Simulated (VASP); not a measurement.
Level of theory: PBE GGA with D3 dispersion (Becke-Johnson damping), VASP's PBE PAW potentials (set 64) (plane waves; VASP 6.6.1).

Input for VASP

**KPOINTS**
```
Automatic
0
Gamma
 5 5 1
0 0 0
```

INCAR:
```
# general
SYSTEM =Pd slab of WS2/Pd
PREC   =Normal
ENCUT  =350
LREAL  =Auto
LASPH  =.True.
SYMPREC=1E-4

# electronic loop
EDIFF  =1E-5
NELM   =100
NELMIN =4
ALGO   =Normal
LMAXMIX=4

# smearing
ISMEAR =1
SIGMA  =0.1

# functional
GGA    =PE
IVDW   =12

# ions
IBRION =2
NSW    =70
ISIF   =2
EDIFFG =-0.03

# output
LWAVE  =.True.
LCHARG =.False.

# other
LDIPOL =.True.
IDIPOL =3
DIPOL  =0.5 0.5 0.5
```

### POSCAR
```
Pd slab of WS2/Pd
1
    5.4559600000     0.0000000000     0.0000000000
   -2.7279800000     4.7250000000     0.0000000000
    0.0000000000     0.0000000000    21.7376780000
Pd
16
Direct
  0.0000000000   0.0000000000   0.3450230000
  0.1666670000   0.3333330000   0.4483410000
  0.3333330000   0.1666670000   0.5516590000
  0.0000000000   0.0000000000   0.6549770000
  0.0000000000   0.5000000000   0.3450230000
  0.1666670000   0.8333330000   0.4483410000
  0.3333330000   0.6666670000   0.5516590000
  0.0000000000   0.5000000000   0.6549770000
  0.5000000000   0.0000000000   0.3450230000
  0.6666670000   0.3333330000   0.4483410000
  0.8333330000   0.1666670000   0.5516590000
  0.5000000000   0.0000000000   0.6549770000
  0.5000000000   0.5000000000   0.3450230000
  0.6666670000   0.8333330000   0.4483410000
  0.8333330000   0.6666670000   0.5516590000
  0.5000000000   0.5000000000   0.6549770000
```

POTCAR, in this order: Pd (PBE.64 set). Program: vasp_std.

Output

**OUTCAR**
```
 ion  position               nearest neighbor table
   1  0.000  0.000  0.345-   9 2.73   9 2.73  13 2.73   5 2.73   5 2.73  13 2.73  14 2.74   2 2.74
                             6 2.74
   2  0.167  0.333  0.448-  10 2.73  10 2.73  14 2.73   6 2.73   6 2.73  14 2.73   3 2.74  13 2.74
                             1 2.74   5 2.74  11 2.74   7 2.74
   3  0.333  0.167  0.552-  11 2.73  11 2.73  15 2.73   7 2.73   7 2.73  15 2.73   2 2.74   4 2.74
                            16 2.74  12 2.74  10 2.74   6 2.74
   4  0.000  0.000  0.655-  12 2.73  12 2.73  16 2.73   8 2.73   8 2.73  16 2.73   3 2.74  15 2.74
                            11 2.74
   5  0.000  0.500  0.345-  13 2.73  13 2.73   1 2.73   1 2.73   9 2.73   9 2.73  10 2.74   6 2.74
                             2 2.74
   6  0.167  0.833  0.448-  14 2.73  14 2.73   2 2.73   2 2.73  10 2.73  10 2.73   7 2.74   9 2.74
                             5 2.74   1 2.74  15 2.74   3 2.74
   7  0.333  0.667  0.552-  15 2.73  15 2.73   3 2.73   3 2.73  11 2.73  11 2.73   6 2.74   8 2.74
                            12 2.74  16 2.74  14 2.74   2 2.74
   8  0.000  0.500  0.655-  16 2.73  16 2.73   4 2.73   4 2.73  12 2.73  12 2.73   7 2.74  11 2.74
                            15 2.74
   9  0.500  0.000  0.345-   1 2.73   1 2.73  13 2.73  13 2.73   5 2.73   5 2.73   6 2.74  10 2.74
                            14 2.74
  10  0.667  0.333  0.448-   2 2.73   2 2.73  14 2.73  14 2.73   6 2.73   6 2.73  11 2.74   5 2.74
                             9 2.74  13 2.74   3 2.74  15 2.74
  11  0.833  0.167  0.552-   3 2.73   3 2.73  15 2.73  15 2.73   7 2.73   7 2.73  10 2.74  12 2.74
                             8 2.74   4 2.74   2 2.74  14 2.74
  12  0.500  0.000  0.655-   4 2.73   4 2.73  16 2.73  16 2.73   8 2.73   8 2.73  11 2.74   7 2.74
                             3 2.74
  13  0.500  0.500  0.345-   5 2.73   5 2.73   9 2.73   9 2.73   1 2.73   1 2.73   2 2.74  14 2.74
                            10 2.74
  14  0.667  0.833  0.448-   6 2.73   6 2.73  10 2.73  10 2.73   2 2.73   2 2.73  15 2.74   1 2.74
                            13 2.74   9 2.74   7 2.74  11 2.74
  15  0.833  0.667  0.552-   7 2.73   7 2.73  11 2.73  11 2.73   3 2.73   3 2.73  14 2.74  16 2.74
                             4 2.74   8 2.74   6 2.74  10 2.74
  16  0.500  0.500  0.655-   8 2.73   8 2.73  12 2.73  12 2.73   4 2.73   4 2.73  15 2.74   3 2.74
                             7 2.74
  LATTYP: Found a hexagonal cell.
 ALAT       =     5.4559600000
 C/A-ratio  =     3.9842077288
 Subroutine PRICEL returns following result:
  LATTYP: Found a hexagonal cell.
 ALAT       =     2.7279800000
 C/A-ratio  =     7.9684154576
 Subroutine GETGRP returns: Found 12 space group operations
The static configuration has the point symmetry D_3d.
The dynamic configuration has the point symmetry D_3d.
 Subroutine INISYM returns: Found 12 space group operations
 Subroutine IBZKPT returns following result:
 Found      5 irreducible k-points:

 Following reciprocal coordinates:
            Coordinates               Weight
  0.000000  0.000000  0.000000      1.000000
  0.200000 -0.000000  0.000000      6.000000
  0.400000 -0.000000  0.000000      6.000000
  0.200000  0.200000  0.000000      6.000000
  0.400000  0.200000  0.000000      6.000000
   k-points           NKPTS =      5   k-points in BZ     NKDIM =      5   number of bands    NBANDS=     96
   number of dos      NEDOS =    301   number of ions     NIONS =     16
   total plane-waves  NPLWV =  78400
   dimension x,y,z NGX =    28 NGY =   28 NGZ =  100
   dimension x,y,z NGXF=    56 NGYF=   56 NGZF=  200
   ions per type =              16
   PREC   = normal    normal or accurate (medium, high low for compatibility)
   ISTART =      0    job   : 0-new  1-cont  2-samecut
   ICHARG =      2    charge: 1-file 2-atom 10-const
   ISPIN  =      1    spin polarized calculation?
   LNONCOLLINEAR =      F non collinear calculations
   LSORBIT =      F    spin-orbit coupling
   INIWAV =      1    electr: 0-lowe 1-rand  2-diag
   ENCUT  =  350.0 eV  25.72 Ry    5.07 a.u.   8.32  8.32 33.16*2*pi/ulx,y,z
   NELM   =    100;   NELMIN=  4; NELMDL= -5     # of ELM steps
   EDIFF  = 0.1E-04   stopping-criterion for ELM
   LREAL  =      T    real-space projection
   NLSPLINE    = F    spline interpolate recip. space projectors
   LMAXMIX     =    4 max onsite mixed and CHGCAR
   VOSKOWN=      0    Vosko Wilk Nusair interpolation
   EDIFFG = -.3E-01   stopping-criterion for IOM
...
```

**OSZICAR**
```
       N       E                     dE             d eps       ncg     rms          rms(c)
DAV:   1     0.870221186567E+03    0.87022E+03   -0.61195E+04   968   0.107E+03
DAV:   2    -0.371931360026E+02   -0.90741E+03   -0.84836E+03  1104   0.272E+02
DAV:   3    -0.818755411720E+02   -0.44682E+02   -0.40170E+02  1136   0.562E+01
DAV:   4    -0.831150434329E+02   -0.12395E+01   -0.12253E+01  1128   0.992E+00
DAV:   5    -0.831609882384E+02   -0.45945E-01   -0.45920E-01  1256   0.182E+00    0.290E+01
DAV:   6    -0.796758088126E+02    0.34852E+01   -0.13012E+01  1008   0.140E+01    0.149E+01
DAV:   7    -0.874689773195E+02   -0.77932E+01   -0.17729E+01  1064   0.359E+01    0.260E+01
DAV:   8    -0.793136142897E+02    0.81554E+01   -0.49992E+00  1080   0.215E+01    0.624E+00
DAV:   9    -0.792111684406E+02    0.10245E+00   -0.15664E+00  1056   0.703E+00    0.352E+00
DAV:  10    -0.791405790542E+02    0.70589E-01   -0.36950E-01  1032   0.372E+00    0.117E+00
DAV:  11    -0.791334698578E+02    0.71092E-02   -0.10232E-02  1056   0.511E-01    0.561E-01
DAV:  12    -0.791306821109E+02    0.27877E-02   -0.43437E-03  1144   0.462E-01    0.197E-01
DAV:  13    -0.791295027850E+02    0.11793E-02   -0.13615E-03  1040   0.162E-01    0.878E-02
DAV:  14    -0.791294134482E+02    0.89337E-04   -0.34454E-04  1064   0.492E-02    0.831E-02
DAV:  15    -0.791295945805E+02   -0.18113E-03   -0.28618E-04   968   0.709E-02    0.323E-02
DAV:  16    -0.791298111838E+02   -0.21660E-03   -0.43133E-05   848   0.230E-02    0.246E-02
DAV:  17    -0.791300086503E+02   -0.19747E-03   -0.12199E-05   752   0.878E-03    0.166E-02
DAV:  18    -0.791301564158E+02   -0.14777E-03   -0.27776E-05   760   0.840E-03    0.123E-02
DAV:  19    -0.791303632892E+02   -0.20687E-03   -0.21570E-05   704   0.265E-02    0.328E-02
DAV:  20    -0.791304338843E+02   -0.70595E-04   -0.39744E-06   592   0.105E-02    0.212E-02
DAV:  21    -0.791304911949E+02   -0.57311E-04   -0.37370E-06   576   0.954E-03    0.691E-03
DAV:  22    -0.791305341457E+02   -0.42951E-04   -0.43162E-06   624   0.677E-03    0.368E-03
DAV:  23    -0.791305396810E+02   -0.55353E-05   -0.58476E-07   592   0.261E-03
   1 F= -.87287452E+02 E0= -.87269091E+02  d E =-.872875E+02
       N       E                     dE             d eps       ncg     rms          rms(c)
DAV:   1    -0.791557131541E+02   -0.25179E-01   -0.10609E+01   960   0.900E+00    0.457E-01
DAV:   2    -0.791695927334E+02   -0.13880E-01   -0.15327E-01  1008   0.142E+00    0.545E-01
DAV:   3    -0.791702103535E+02   -0.61762E-03   -0.12785E-02  1040   0.776E-01    0.562E-01
DAV:   4    -0.791678026812E+02    0.24077E-02   -0.61557E-03  1008   0.591E-01    0.294E-01
DAV:   5    -0.791675917834E+02    0.21090E-03   -0.37737E-03   992   0.221E-01    0.582E-02
DAV:   6    -0.791674848829E+02    0.10690E-03   -0.35298E-04   984   0.608E-02    0.313E-02
DAV:   7    -0.791674735318E+02    0.11351E-04   -0.52247E-05   992   0.257E-02    0.113E-02
DAV:   8    -0.791674747785E+02   -0.12466E-05   -0.95850E-06   528   0.132E-02
   2 F= -.87310446E+02 E0= -.87292487E+02  d E =-.229941E-01
       N       E                     dE             d eps       ncg     rms          rms(c)
DAV:   1    -0.791742899323E+02   -0.68164E-02   -0.33498E+00   960   0.505E+00    0.249E-01
DAV:   2    -0.791788080173E+02   -0.45181E-02   -0.48823E-02  1008   0.812E-01    0.354E-01
DAV:   3    -0.791785555070E+02    0.25251E-03   -0.39300E-03  1024   0.435E-01    0.257E-01
DAV:   4    -0.791780620578E+02    0.49345E-03   -0.15010E-03  1000   0.282E-01    0.162E-01
DAV:   5    -0.791780480334E+02    0.14024E-04   -0.12716E-03   992   0.125E-01    0.344E-02
DAV:   6    -0.791780114502E+02    0.36583E-04   -0.11946E-04  1008   0.345E-02    0.169E-02
DAV:   7    -0.791780088732E+02    0.25770E-05   -0.13849E-05   528   0.136E-02
   3 F= -.87313112E+02 E0= -.87295467E+02  d E =-.256599E-01
       N       E                     dE             d eps       ncg     rms          rms(c)
DAV:   1    -0.792034365752E+02   -0.25425E-01   -0.73238E+00   960   0.748E+00    0.406E-01
DAV:   2    -0.792179788609E+02   -0.14542E-01   -0.10895E-01  1032   0.139E+00    0.873E-01
DAV:   3    -0.792128724276E+02    0.51064E-02   -0.21885E-02  1016   0.106E+00    0.463E-01
DAV:   4    -0.792116255409E+02    0.12469E-02   -0.17621E-03  1048   0.237E-01    0.208E-01
DAV:   5    -0.792115300710E+02    0.95470E-04   -0.22674E-03   984   0.214E-01    0.122E-01
DAV:   6    -0.792114562623E+02    0.73809E-04   -0.36842E-04   976   0.130E-01    0.374E-02
DAV:   7    -0.792114391711E+02    0.17091E-04   -0.41508E-05   888   0.233E-02    0.122E-02
DAV:   8    -0.792114409818E+02   -0.18108E-05   -0.97317E-06   552   0.960E-03
   4 F= -.87327154E+02 E0= -.87309996E+02  d E =-.140416E-01
       N       E                     dE             d eps       ncg     rms          rms(c)
DAV:   1    -0.792353828052E+02   -0.23944E-01   -0.16523E+01   960   0.112E+01    0.586E-01
DAV:   2    -0.792661760248E+02   -0.30793E-01   -0.24065E-01  1024   0.203E+00    0.117E+00
DAV:   3    -0.792565418289E+02    0.96342E-02   -0.44004E-02  1016   0.150E+00    0.672E-01
DAV:   4    -0.792539723791E+02    0.25694E-02   -0.41481E-03  1072   0.360E-01    0.293E-01
DAV:   5    -0.792536426343E+02    0.32974E-03   -0.51332E-03   976   0.300E-01    0.162E-01
DAV:   6    -0.792534885292E+02    0.15411E-03   -0.70531E-04   992   0.179E-01    0.557E-02
DAV:   7    -0.792534491706E+02    0.39359E-04   -0.96836E-05   952   0.344E-02    0.188E-02
DAV:   8    -0.792534509355E+02   -0.17649E-05   -0.18589E-05   576   0.131E-02
   5 F= -.87340236E+02 E0= -.87323894E+02  d E =-.271242E-01
       N       E                     dE             d eps       ncg     rms          rms(c)
DAV:   1    -0.792365742663E+02    0.16875E-01   -0.66260E+01   960   0.225E+01    0.110E+00
DAV:   2    -0.793484643398E+02   -0.11189E+00   -0.93008E-01  1024   0.393E+00    0.193E+00
DAV:   3    -0.793200750426E+02    0.28389E-01   -0.14394E-01  1008   0.275E+00    0.127E+00
DAV:   4    -0.793105856350E+02    0.94894E-02   -0.16999E-02  1048   0.734E-01    0.529E-01
DAV:   5    -0.793087376710E+02    0.18480E-02   -0.19663E-02   984   0.484E-01    0.194E-01
DAV:   6    -0.793085112732E+02    0.22640E-03   -0.14466E-03  1000   0.230E-01    0.104E-01
DAV:   7    -0.793083769534E+02    0.13432E-03   -0.28003E-04  1008   0.523E-02    0.516E-02
DAV:   8    -0.793083546294E+02    0.22324E-04   -0.12879E-04  1008   0.383E-02    0.594E-03
DAV:   9    -0.793083599945E+02   -0.53650E-05   -0.47199E-06   544   0.106E-02
   6 F= -.87337960E+02 E0= -.87323308E+02  d E =-.248475E-01
       N       E                     dE             d eps       ncg     rms          rms(c)
DAV:   1    -0.792551472202E+02    0.53207E-01   -0.22099E+01   960   0.130E+01    0.682E-01
DAV:   2    -0.793004053777E+02   -0.45258E-01   -0.34767E-01  1024   0.241E+00    0.160E+00
DAV:   3    -0.792839071720E+02    0.16498E-01   -0.87257E-02  1008   0.181E+00    0.722E-01
DAV:   4    -0.792812671913E+02    0.26400E-02   -0.51779E-03  1048   0.385E-01    0.353E-01
DAV:   5    -0.792807711358E+02    0.49606E-03   -0.64026E-03  1000   0.393E-01    0.239E-01
DAV:   6    -0.792804418547E+02    0.32928E-03   -0.14178E-03  1000   0.252E-01    0.600E-02
DAV:   7    -0.792804110410E+02    0.30814E-04   -0.10191E-04   968   0.356E-02    0.295E-02
DAV:   8    -0.792804054086E+02    0.56324E-05   -0.44554E-05   856   0.194E-02
   7 F= -.87342948E+02 E0= -.87327344E+02  d E =-.298360E-01
```

### OUTCAR
```
------------------------ aborting loop because EDIFF is reached ----------------------------------------
 Edisp (eV)   -8.06254
  FORCE on cell =-STRESS in cart. coord.  units (eV):
  Direction    XX          YY          ZZ          XY          YZ          ZX
  --------------------------------------------------------------------------------------
  Total      -7.30889    -7.30889    -1.81918     0.00000     0.00000     0.00000
  in kB     -20.89661   -20.89661    -5.20115     0.00000     0.00000     0.00000
  external pressure =      -15.66 kB  Pullay stress =        0.00 kB
  volume of cell :      560.38
      direct lattice vectors                 reciprocal lattice vectors
     5.455960000  0.000000000  0.000000000     0.183285801  0.105820106  0.000000000
    -2.727980000  4.725000000  0.000000000     0.000000000  0.211640212  0.000000000
     0.000000000  0.000000000 21.737678000     0.000000000  0.000000000  0.046003074
 POSITION                                       TOTAL-FORCE (eV/Angst)
 -----------------------------------------------------------------------------------
      0.00000      0.00000      7.43879        -0.000000      0.000000      0.002386
      0.00000      1.57500      9.73437        -0.000000     -0.000000     -0.011824
      1.36399      0.78750     12.00331        -0.000000      0.000000      0.011824
      0.00000      0.00000     14.29889        -0.000000      0.000000     -0.002386
     -1.36399      2.36250      7.43879        -0.000000     -0.000000      0.002386
     -1.36399      3.93750      9.73437        -0.000000     -0.000000     -0.011824
     -0.00000      3.15000     12.00331         0.000000      0.000000      0.011824
     -1.36399      2.36250     14.29889        -0.000000      0.000000     -0.002386
      2.72798      0.00000      7.43879        -0.000000      0.000000      0.002386
      2.72798      1.57500      9.73437        -0.000000     -0.000000     -0.011824
      4.09197      0.78750     12.00331         0.000000     -0.000000      0.011824
      2.72798      0.00000     14.29889        -0.000000      0.000000     -0.002386
      1.36399      2.36250      7.43879        -0.000000      0.000000      0.002386
      1.36399      3.93750      9.73437         0.000000     -0.000000     -0.011824
      2.72798      3.15000     12.00331         0.000000      0.000000      0.011824
      1.36399      2.36250     14.29889        -0.000000      0.000000     -0.002386
 -----------------------------------------------------------------------------------
    total drift:                                0.000000      0.000000      0.000000
  FREE ENERGIE OF THE ION-ELECTRON SYSTEM (eV)
  ---------------------------------------------------
  free  energy   TOTEN  =       -87.3429480476 eV

  energy  without entropy=      -87.2961347677  energy(sigma->0) =      -87.32734362

 reached required accuracy - stopping structural energy minimisation
```
(Selected blocks of OUTCAR.)

**CONTCAR**
```
Pd slab of WS2/Pd
   1.00000000000000
     5.4559600000000001    0.0000000000000000    0.0000000000000000
    -2.7279800000000001    4.7249999999999996    0.0000000000000000
     0.0000000000000000    0.0000000000000000   21.7376779999999989
  Pd
    16
Direct
     0.0000000000000000    0.0000000000000000    0.3422070830669849
     0.1666669999999968    0.3333330000000032    0.4478108333081141
     0.3333330000000032    0.1666669999999968    0.5521891666918859
     0.0000000000000000    0.0000000000000000    0.6577929169330151
     0.0000000000000000    0.5000000000000000    0.3422070830669849
     0.1666669999999968    0.8333330000000032    0.4478108333081141
     0.3333330000000032    0.6666669999999968    0.5521891666918859
     0.0000000000000000    0.5000000000000000    0.6577929169330151
     0.5000000000000000    0.0000000000000000    0.3422070830669849
     0.6666669999999968    0.3333330000000032    0.4478108333081141
     0.8333330000000032    0.1666669999999968    0.5521891666918859
     0.5000000000000000    0.0000000000000000    0.6577929169330151
     0.5000000000000000    0.5000000000000000    0.3422070830669849
     0.6666669999999968    0.8333330000000032    0.4478108333081141
     0.8333330000000032    0.6666669999999968    0.5521891666918859
     0.5000000000000000    0.5000000000000000    0.6577929169330151
```

The cell is a thin slab with vacuum, built from Pd (fcc). Its in-plane lattice was set to match WS2 rather than Pd's own lattice constant and was held fixed while the atoms relaxed, so this is a slightly strained slab, not a free-standing one at its own equilibrium.
